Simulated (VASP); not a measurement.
# Rb2CaY2AsS4N2 (an interface model) in VASP: a series of runs

One crystal, Rb2CaY2AsS4N2 (an interface model), is run at these levels: PBE; tasks: single point.

Everything below comes from runs of VASP 6.6.1. Logs are shortened: lines on timing, memory, paths and dates and some standing lists are left out, and cuts for length are marked.

### Step 1. The structure

The cell holds a interface, 12 atoms: a = 3.939 Å, b = 4.155 Å, c = 19.556 Å, α = 89.91°, β = 89.29°, γ = 120.13°.

The cell was built by a generator and needn't be a form met in nature.

### Step 2. Single point, PBE

INCAR

```
SYSTEM = Rb2CaY2AsS4N2
  ALGO = Fast
  EDIFF = 1E-7
  ENCUT = 520
  GGA = PE
  ISIF = 2
  ISMEAR = -1
  LASPH = .True.
  LCHARG = .False.
  LREAL = .False.
  LWAVE = .False.
  NBANDS = 56
  NELM = 100
  PREC = Accurate
  SIGMA = 0.1
```

KPOINTS

```
k-points
0
Gamma
  4 4 1
  0 0 0
```

POSCAR

```
Rb2CaY2AsS4N2
1.0
   -3.9388180000     -0.0650560000     -0.0247150000
    2.0257480000      3.6275030000     -0.0031240000
   -0.1220420000      0.0882740000    -19.5552050000
Ca As N Y Rb S
1 1 2 2 2 4
Direct
    0.3572394392      0.6003367239      0.8299420218
    0.0351157819      0.9474992364      0.9496813317
    0.6982398364      0.2736380350      0.7964394726
    0.1122220708      0.9727330485      0.8598983551
    0.3952873706      0.9405315850      0.5043916570
    0.7735658885      0.6032323821      0.1285749662
    0.7516742930      0.6040207680      0.6834829606
    0.0864255720      0.2932753260      0.3121573412
    0.7750428402      0.6055632427      0.4295229345
    0.0626441335      0.2982640204      0.0627562827
    0.0818392566      0.2480182357      0.5744867177
    0.4342685930      0.9350885442      0.2073122136
```

Potentials or basis: VASP PAW PBE potentials, release 64 (Ca_sv, As, N, Y_sv, Rb_sv, S).

The run is started by

```sh
$ cat potpaw_PBE.64/Ca_sv/POTCAR potpaw_PBE.64/As/POTCAR potpaw_PBE.64/N/POTCAR potpaw_PBE.64/Y_sv/POTCAR potpaw_PBE.64/Rb_sv/POTCAR potpaw_PBE.64/S/POTCAR > POTCAR
$ mpirun -np 1 vasp_std > vasp.out
```

OUTCAR:

```text
SYSTEM = Rb2CaY2AsS4N2
   EDIFF = 1E-7
   ENCUT = 520
   GGA = PE
   ISIF = 2
   ISMEAR = -1
   LASPH = .True.
   LREAL = .False.
   NELM = 100
   PREC = Accurate

 ion  position               nearest neighbor table
   1  0.357  0.600  0.830-   4 2.27   3 2.35   4 2.35   3 2.43   7 3.24   7 3.76
   2  0.035  0.947  0.950-   4 1.77  10 2.62
   3  0.698  0.274  0.796-   1 2.35   1 2.43   7 2.55   7 3.64
   4  0.112  0.973  0.860-   2 1.77   1 2.27   1 2.35   7 3.77
   5  0.395  0.941  0.504-  11 2.57   9 2.59  11 2.73   9 2.79  11 2.84   9 2.89   7 4.11   7 4.26
                             7 4.27   8 4.41   8 4.43   8 4.44
   6  0.774  0.603  0.129-  10 2.44  12 2.75  10 2.76  12 2.80  10 2.82  12 2.84   8 4.21   8 4.26
                             8 4.38
   7  0.752  0.604  0.683-   3 2.55  11 3.13  11 3.15  11 3.21   1 3.24   3 3.64   1 3.76   4 3.77
                             5 4.11   5 4.26   5 4.27
   8  0.086  0.293  0.312-  12 3.05  12 3.07   9 3.16  12 3.21   9 3.31   9 3.37   6 4.21   6 4.26
                             6 4.38   5 4.41   5 4.43   5 4.44
   9  0.775  0.606  0.430-   5 2.59   5 2.79   5 2.89   8 3.16   8 3.31   8 3.37
  10  0.063  0.298  0.063-   6 2.44   2 2.62   6 2.76   6 2.82
  11  0.082  0.248  0.574-   5 2.57   5 2.73   5 2.84   7 3.13   7 3.15   7 3.21
  12  0.434  0.935  0.207-   6 2.75   6 2.80   6 2.84   8 3.05   8 3.07   8 3.21

  LATTYP: Found a triclinic cell.
 ALAT       =     6.8175581328
 B/A-ratio  =     0.5778363262
 C/A-ratio  =     3.0648437975
 COS(alpha) =     0.0005766140
 COS(beta)  =     0.1863018899
 COS(gamma) =     0.8497981706

  Lattice vectors:

 A1 = (   5.8518880000,  -3.4973910000,   0.0525540000)
 A2 = (   3.9388180000,   0.0650560000,   0.0247150000)
 A3 = (   0.0093640000,  -7.2782240000,  19.5861680000)

Analysis of symmetry for initial positions (statically):
=====================================================================
 Subroutine PRICEL returns:
 Original cell was already a primitive cell.

 Routine SETGRP: Setting up the symmetry group for a
 triclinic supercell.

 Subroutine GETGRP returns: Found  1 space group operations
 (whereof  1 operations were pure point group operations)
 out of a pool of  2 trial point group operations.

The static configuration has the point symmetry C_1 .

Analysis of symmetry for dynamics (positions and initial velocities):
=====================================================================
 Subroutine PRICEL returns:
[... 127 lines left out ...]
   EMIN   =  10.00;   EMAX   =-10.00  energy-range for DOS
   EFERMI =   0.00;   METHOD = LEGACY
   ISMEAR =    -1;   SIGMA  =   0.10  broadening in eV -4-tet -1-fermi 0-gaus
   EFERMI_NEDOS =   21; number of points for ismear=-14 and -15
   IALGO  =     68    algorithm
   IMIX   =      4    mixing-type and parameters
     AMIX     =   0.40;   BMIX     =  1.00
     AMIX_MAG =   1.60;   BMIX_MAG =  1.00
  volume/ion in A,a.u.               =      23.07       155.67
  Fermi-wavevector in a.u.,A,eV,Ry     =   1.121526  2.119378 17.113703  1.257822
  Thomas-Fermi vector in A             =   2.258181
   LORBIT       =      0    0 simple, 1 ext, 2 COOP (PROOUT), +10 PAW based schemes
   GGA     = PE    functional components
   LHFCALC =     F    Hartree Fock is set to
   AEXX    =    0.0000 exact exchange contribution
   IVDW    =     0    specifies the selected vdW correction
   LEPSILON=     F    determine dielectric tensor
   LRPA    =     F    only Hartree local field effects (RPA)
 non-spin polarized calculation
 RMM-DIIS sequential band-by-band and
  energy-cutoff  :      520.00
  volume of cell :      276.81
 maximum number of plane-waves:      7493
 NGX is ok and might be reduce to    30
   NGX = 15   NGY = 15   NGZ = 73

 number of electron      89.0000000 magnetization

 Free energy of the ion-electron system (eV)
  ---------------------------------------------------
  ext. energy  EPLUGINS =         0.00000000
  ---------------------------------------------------
  free energy    TOTEN  =       -64.54792321 eV

  energy without entropy =      -64.38435442  energy(sigma->0) =      -64.46613882

 E-fermi :   2.9761     XC(G=0):  -9.1689

 val. band max:        2.9417672596   @ k =   0.2500  -0.0000  -0.0000
 cond. band min:       2.9787754824   @ k =   0.0000   0.2500  -0.0000
 fundamental gap:      0.0370082229
 Fermi energy:         2.9760735667

 k-point     1 :       0.0000    0.0000    0.0000
  band No.  band energies     occupation
      1     -39.4188      2.00000
      2     -39.1562      2.00000
      3     -35.9273      2.00000
      4     -23.7007      2.00000
      5     -23.2819      2.00000
      6     -19.5470      2.00000
[... 579 lines left out ...]
     55       7.7293      0.00000
     56       7.8737      0.00000

------------------------ aborting loop because EDIFF is reached ----------------------------------------

  FORCE on cell =-STRESS in cart. coord.  units (eV):
  Direction    XX          YY          ZZ          XY          YZ          ZX
  --------------------------------------------------------------------------------------
  -------------------------------------------------------------------------------------
  Total        8.6327035      4.9444412     12.3866227      2.6459268     -1.8101016     -1.5459482
  in kB       49.9656471     28.6181732     71.6931397     15.3144895    -10.4767757     -8.9478693
  external PRESSURE =      50.0923200 kB  Pullay stress =       0.0000000 kB

 VOLUME and BASIS-vectors are now :
 -----------------------------------------------------------------------------
  energy-cutoff  :      520.00
  volume of cell :      276.81
      direct lattice vectors                 reciprocal lattice vectors
    -3.938818000 -0.065056000 -0.024715000    -0.256261034  0.143108715  0.002245304
     2.025748000  3.627503000 -0.003124000    -0.004603710  0.278243731  0.001284749
    -0.122042000  0.088274000-19.555205000     0.000324613 -0.000225319 -0.051140323

 POSITION                                       TOTAL-FORCE (eV/Angst)
 -----------------------------------------------------------------------------------
     -0.29226      2.22775    -16.24039        -0.674688      0.191275      0.139912
      1.66518      3.51860    -18.57504        -0.662334     -0.877095      0.963714
     -2.29312      1.01750    -15.59265         0.475006     -1.056034      0.178891
      1.42355      3.59720    -16.82130         0.639559      0.752457     -1.772853
      0.28676      3.43059     -9.87619        -0.962186     -0.220384      0.818843
     -1.84063      2.14925     -2.53531         1.308710      0.760716     -1.416993
     -1.82053      2.20252    -13.38611        -0.026155      0.442112      0.451906
      0.21559      1.08579     -6.10735        -0.240892     -0.149704     -0.530050
     -1.87845      2.18418     -8.42046         0.591112     -0.185164      0.073381
      0.34980      1.08342     -1.22969        -1.302920     -0.477079      0.875391
      0.10996      0.94507    -11.23700         0.493646      0.601446     -0.552115
      0.15845      3.38209     -4.06769         0.361142      0.217454      0.769973
 -----------------------------------------------------------------------------------
    total drift:                               -0.000034      0.000119      0.000470

  FREE ENERGIE OF THE ION-ELECTRON SYSTEM (eV)
  ---------------------------------------------------
  free  energy   TOTEN  =       -64.5479232126 eV

  energy  without entropy=      -64.3843544203  energy(sigma->0) =      -64.46613882
```

OSZICAR:

```text
N       E                     dE             d eps       ncg     rms          rms(c)
DAV:   1     0.646414575180E+03    0.64641E+03   -0.41311E+04  1120   0.144E+03
[... 13 lines left out ...]
RMM:  82    -0.645479226978E+02   -0.10418E-06   -0.14205E-06   998   0.248E-03    0.760E-03
RMM:  83    -0.645479228026E+02   -0.10476E-06   -0.12188E-06   893   0.231E-03    0.766E-03
RMM:  84    -0.645479228944E+02   -0.91809E-07   -0.11856E-06   992   0.231E-03    0.766E-03
RMM:  85    -0.645479229860E+02   -0.91550E-07   -0.11522E-06   958   0.227E-03    0.767E-03
RMM:  86    -0.645479230646E+02   -0.78673E-07   -0.11089E-06  1139   0.254E-03    0.710E-03
RMM:  87    -0.645479231566E+02   -0.91999E-07   -0.11265E-06   992   0.224E-03    0.722E-03
RMM:  88    -0.645479232126E+02   -0.55988E-07   -0.76123E-07   795   0.195E-03
   1 F= -.64547923E+02 E0= -.64466139E+02  d E =-.163569E+00
```

Wall time 23 min (1 thread of Intel Xeon Platinum 8488C (Sapphire Rapids), shared host); peak memory 0.51 GiB.

Results:

```
Free energy            : -64.5479 eV
Pressure               : 5.0 GPa
Largest force          : 2.073 eV/Å
Band gap on the k mesh : none (metal or under the smearing width)
```

Forces on the atoms (eV/Å):
```
Ca  -0.675  0.191  0.140
As  -0.662 -0.877  0.964
N    0.475 -1.056  0.179
N    0.640  0.752 -1.773
Y   -0.962 -0.220  0.819
Y    1.309  0.761 -1.417
Rb  -0.026  0.442  0.452
Rb  -0.241 -0.150 -0.530
S    0.591 -0.185  0.073
S   -1.303 -0.477  0.875
S    0.494  0.601 -0.552
S    0.361  0.217  0.770
```

Stress tensor (GPa, compression positive):
```
 5.00  1.53 -0.89
 1.53  2.86 -1.05
-0.89 -1.05  7.17
```

Caveat: the k mesh is coarse (spacing up to 0.46 Å⁻¹), so the values aren't converged.

### Step 3. Single point, PBE

INCAR

```
  PREC = Accurate
  ENCUT = 520
  EDIFF = 1E-6
  ISMEAR = -1
  SIGMA = 0.1
  LREAL = F
  LASPH = T
  NELM = 100
  ALGO = Fast
  ISIF = 2
  LWAVE = F
  LCHARG = F
  GGA = PE
  NBANDS = 56
```

KPOINTS

```
Automatic mesh
0
Gamma
  4 4 1
```

POSCAR

```
Rb2CaY2AsS4N2
1.0
   -3.9388180000     -0.0650560000     -0.0247150000
    2.0257480000      3.6275030000     -0.0031240000
   -0.1220420000      0.0882740000    -19.5552050000
Ca As N Y Rb S
1 1 2 2 2 4
Direct
    0.3398866070      0.5887323832      0.8334750519
    0.0331121035      0.9533317767      0.9491272746
    0.6666610564      0.2282960693      0.8012056266
    0.2151294805      0.0341029362      0.8722495897
    0.3832939452      0.9357528195      0.5060086866
    0.7841771302      0.6071738739      0.1258850649
    0.7548791965      0.6014519913      0.6823585447
    0.0785235601      0.2948245316      0.3099276770
    0.7818389584      0.6190418441      0.4294375315
    0.0486763458      0.2998700911      0.0607657230
    0.0830563737      0.2257258674      0.5766030115
    0.4517898170      0.9412090688      0.2085882341
```

Potentials or basis: VASP PAW PBE potentials, release 64 (Ca_sv, As, N, Y_sv, Rb_sv, S).

The run is started by

```sh
$ cat potpaw_PBE.64/Ca_sv/POTCAR potpaw_PBE.64/As/POTCAR potpaw_PBE.64/N/POTCAR potpaw_PBE.64/Y_sv/POTCAR potpaw_PBE.64/Rb_sv/POTCAR potpaw_PBE.64/S/POTCAR > POTCAR
$ mpirun -np 1 vasp_std > vasp.out
```

OUTCAR:

```text
PREC = Accurate
   ENCUT = 520
   EDIFF = 1E-6
   ISMEAR = -1
   LREAL = F
   LASPH = T
   NELM = 100
   ISIF = 2
   GGA = PE

 ion  position               nearest neighbor table
   1  0.340  0.589  0.833-   4 2.23   4 2.27   3 2.38   3 2.39   7 3.35   7 3.79
   2  0.033  0.953  0.949-   4 1.62  10 2.60
   3  0.667  0.228  0.801-   1 2.38   1 2.39   7 2.71   7 3.64
   4  0.215  0.034  0.872-   2 1.62   1 2.23   1 2.27
   5  0.383  0.936  0.506-  11 2.48   9 2.56  11 2.78   9 2.87  11 2.91   9 2.91   7 4.03   7 4.22
                             7 4.26   8 4.48   8 4.49   8 4.50
[... 812 lines left out ...]

 VOLUME and BASIS-vectors are now :
 -----------------------------------------------------------------------------
  energy-cutoff  :      520.00
  volume of cell :      276.81
      direct lattice vectors                 reciprocal lattice vectors
    -3.938818000 -0.065056000 -0.024715000    -0.256261034  0.143108715  0.002245304
     2.025748000  3.627503000 -0.003124000    -0.004603710  0.278243731  0.001284749
    -0.122042000  0.088274000-19.555205000     0.000324613 -0.000225319 -0.051140323

 POSITION                                       TOTAL-FORCE (eV/Angst)
 -----------------------------------------------------------------------------------
     -0.24785      2.18709    -16.30901        -0.429974      0.054725      0.705828
      1.68495      3.53984    -18.56418         1.131285     -1.986667     -4.587062
     -2.26117      0.85550    -15.68493         0.959228     -0.460437     -0.291795
     -0.88472      0.18671    -17.06244        -1.578222      1.675098      4.185235
      0.32412      3.41418     -9.90750        -1.629779     -0.361227      1.350349
     -1.87411      2.16262     -2.48299         1.888220      1.185657     -2.183964
     -1.83822      2.19289    -13.36420        -0.128039      0.072686     -0.269940
      0.25013      1.09173     -6.06356        -0.407059     -0.063030     -0.790260
     -1.87791      2.23262     -8.41900         0.663752     -0.477602     -0.043142
      0.40832      1.08998     -1.19043        -2.233174     -0.858738      1.273591
      0.05975      0.86432    -11.27835         1.115284      1.127529     -0.724042
      0.10168      3.40326     -4.09309         0.648478      0.092006      1.375202
 -----------------------------------------------------------------------------------
    total drift:                                0.000813     -0.001072      0.000585

  FREE ENERGIE OF THE ION-ELECTRON SYSTEM (eV)
  ---------------------------------------------------
  free  energy   TOTEN  =       -64.1294158285 eV

  energy  without entropy=      -63.9980239430  energy(sigma->0) =      -64.06371989
```

OSZICAR:

```text
N       E                     dE             d eps       ncg     rms          rms(c)
DAV:   1     0.650199015886E+03    0.65020E+03   -0.41347E+04  1120   0.144E+03
DAV:   2    -0.101734230772E+02   -0.66037E+03   -0.64029E+03  1400   0.352E+02
DAV:   3    -0.720957725773E+02   -0.61922E+02   -0.61326E+02  1520   0.930E+01
[... 52 lines left out ...]
RMM:  56    -0.641294121773E+02   -0.11543E-05   -0.13697E-05   922   0.612E-03    0.245E-02
RMM:  57    -0.641294132009E+02   -0.10236E-05   -0.12874E-05   894   0.576E-03    0.242E-02
RMM:  58    -0.641294141782E+02   -0.97730E-06   -0.11225E-05   777   0.534E-03    0.244E-02
RMM:  59    -0.641294150692E+02   -0.89091E-06   -0.10398E-05   765   0.512E-03    0.244E-02
RMM:  60    -0.641294158285E+02   -0.75938E-06   -0.92753E-06   787   0.498E-03
   1 F= -.64129416E+02 E0= -.64063720E+02  d E =-.131392E+00
```

It took 17 min on 1 thread of Intel Xeon Platinum 8488C (Sapphire Rapids), shared host; peak memory 0.5 GiB.

Results:

```yaml
Free_energy: -64.1294 eV
Pressure: 7.1 GPa
Largest_force: 5.125 eV/Å
Band_gap_on_the_k_mesh: none (metal or under the smearing width)
```

Forces on the atoms (eV/Å):
```
Ca  -0.430  0.055  0.706
As   1.131 -1.987 -4.587
N    0.959 -0.460 -0.292
N   -1.578  1.675  4.185
Y   -1.630 -0.361  1.350
Y    1.888  1.186 -2.184
Rb  -0.128  0.073 -0.270
Rb  -0.407 -0.063 -0.790
S    0.664 -0.478 -0.043
S   -2.233 -0.859  1.274
S    1.115  1.128 -0.724
S    0.648  0.092  1.375
```

Levels at points of the mesh, in eV from the Fermi level:
```csv
k point,band 41,band 42,band 43,band 44,band 45,band 46,band 47,band 48
"(0.00, 0.00, 0.00)",-1.55,-1.45,-1.27,-1.09,0.18,0.84,1.18,1.62
"(0.50, 0.00, 0.00)",-2.14,-2.06,-1.08,-0.89,0.08,0.46,0.84,1.14
"(0.00, 0.50, 0.00)",-1.97,-1.90,-1.26,-0.89,-0.11,0.38,1.09,1.22
"(0.50, 0.50, 0.00)",-2.28,-2.13,-1.29,-0.98,-0.12,0.41,0.86,1.10
```

Caveat: the k mesh is coarse (spacing up to 0.46 Å⁻¹), so the values aren't converged.

### Step 4. Single point, PBE

INCAR

```
PREC = Accurate ; ENCUT = 520
EDIFF = 1E-6 ; ISMEAR = -1
SIGMA = 0.1 ; LREAL = F
LASPH = T ; NELM = 100
ALGO = Fast ; ISIF = 2
LWAVE = F ; LCHARG = F
GGA = PE ; NBANDS = 56
```

KPOINTS

```
regular mesh
0
Gamma
  4 4 1
```

POSCAR

```
Rb2CaY2AsS4N2
1.0
   -3.9388180000     -0.0650560000     -0.0247150000
    2.0257480000      3.6275030000     -0.0031240000
   -0.1220420000      0.0882740000    -19.5552050000
Ca As N Y Rb S
1 1 2 2 2 4
Direct
    0.3264201433      0.5797364357      0.8355679948
    0.0232841634      0.9489688002      0.9524390541
    0.5802094529      0.1657895110      0.8107727941
    0.3862519205      0.1313387877      0.8630985194
    0.3798170644      0.9289309229      0.5060116138
    0.7876869455      0.6181356090      0.1256653797
    0.7591755783      0.5994348382      0.6815398939
    0.0728555034      0.2959501261      0.3086380750
    0.7729140385      0.6237883391      0.4295673052
    0.0626078076      0.2873071033      0.0549157680
    0.0765949770      0.2230519931      0.5810905659
    0.4596200112      0.9488651913      0.2055045824
```

The run is started by

```sh
$ cat potpaw_PBE.64/Ca_sv/POTCAR potpaw_PBE.64/As/POTCAR potpaw_PBE.64/N/POTCAR potpaw_PBE.64/Y_sv/POTCAR potpaw_PBE.64/Rb_sv/POTCAR potpaw_PBE.64/S/POTCAR > POTCAR
$ mpirun -np 1 vasp_std > vasp.out
```

Run time: 17 min. Hardware: 1 thread of Intel Xeon Platinum 8488C (Sapphire Rapids), shared host; peak memory 0.5 GiB.

It converged, with:

```yaml
Free_energy: -65.6054 eV
Pressure: 6.0 GPa
Largest_force: 4.886 eV/Å
Band_gap_on_the_k_mesh: none (metal or under the smearing width)
```

Forces in eV/Å, atoms in the order of the input:
```
Ca   1.396 -0.163 -0.525
As  -1.147  0.624  1.490
N   -2.142  2.299  3.114
N    1.834 -2.909 -3.470
Y   -1.294 -0.135  1.064
Y    0.751  0.357 -0.698
Rb  -0.142 -0.178 -0.446
Rb  -0.431  0.010 -0.629
S    0.581 -0.496 -0.244
S   -0.888 -0.289 -0.326
S    0.823  0.955 -0.262
S    0.660 -0.073  0.933
```

Stress tensor (GPa, compression positive):
```
 5.71  2.72 -1.24
 2.72  5.80 -0.37
-1.24 -0.37  6.41
```

Levels at points of the mesh, in eV from the Fermi level:
```
           k point  band 40  band 41  band 42  band 43  band 44  band 45  band 46  band 47  band 48  band 49
(0.00, 0.00, 0.00)    -2.29    -1.99    -1.75    -1.15    -0.67     0.12     0.43     1.18     1.33     1.38
(0.50, 0.00, 0.00)    -2.94    -2.68    -2.47    -1.68    -0.93    -0.27     0.10     0.78     1.68     2.05
(0.00, 0.50, 0.00)    -2.72    -2.56    -2.27    -0.72    -0.65     0.06     0.21     0.67     0.93     1.76
(0.50, 0.50, 0.00)    -2.91    -2.72    -2.47    -1.43    -0.34    -0.07     0.17     0.65     1.19     2.01
```

Caveat: the k mesh is coarse (spacing up to 0.46 Å⁻¹), so the values aren't converged; the standard files for N, O and F lose accuracy on very short bonds.
